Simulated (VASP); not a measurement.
# C3OH4: single point with optB86b-vdW

Molecule: C3OH4, in a box.

```
C O H
1.0
    14.30880    0.00000    0.00000
     0.00000   14.80880    0.00000
     0.00000    0.00000   15.30880
C O H
3 1 4
Cartesian
  7.7103 7.3892 6.5703
  7.3556 6.9863 7.7997
  6.4769 7.8101 8.6413
  6.1141 7.5048 9.7712
  8.3616 6.7925 5.9303
  7.3520 8.3413 6.1678
  7.6992 6.0397 8.2263
  6.1448 8.7719 8.1712
```

```yaml
Program: VASP 6.6.1
Task: single point
Functional: optB86b-vdW
Potentials_or_basis: VASP PAW PBE potentials, release 64 (C, O, H)
Cutoff: 400 eV
k_mesh: 1 × 1 × 1
Occupations: gaussian, width 0.01 eV
Spin: no spin polarisation
Further_INCAR_settings: ALGO = Normal; EDIFF = 1e-06; NBANDS = 21; ISYM = 0
```

```yaml
Largest_force: 0.082 eV/Å
Gap_between_the_frontier_levels: 2.94 eV
```

Forces in eV/Å, atoms in the order of the input:
```
C   -0.022 -0.024  0.075
C   -0.003  0.013 -0.010
C    0.006 -0.026  0.019
O    0.027 -0.011 -0.043
H    0.019 -0.010 -0.028
H   -0.013  0.027 -0.006
H    0.008 -0.024  0.014
H   -0.022  0.055 -0.021
```

Levels at points of the mesh, in eV from the valence-band top:
| k point | band 8 | band 9 | band 10 | band 11 | band 12 | band 13 | band 14 | band 15 |
| --- | --- | --- | --- | --- | --- | --- | --- | --- |
| (0.00, 0.00, 0.00) | -3.95 | -3.60 | -1.46 | 0.00 | 2.94 | 5.25 | 5.55 | 5.65 |

Run time: 8.7 min on 4 MPI ranks on Intel(R) Xeon(R) Platinum 8488C (Sapphire Rapids) (shared host), peak memory 1.6 GiB a rank.

Caveat: the standard files for N, O and F lose accuracy on very short bonds; the PAW data sets were made with another functional, which shifts forces and pressure a little.
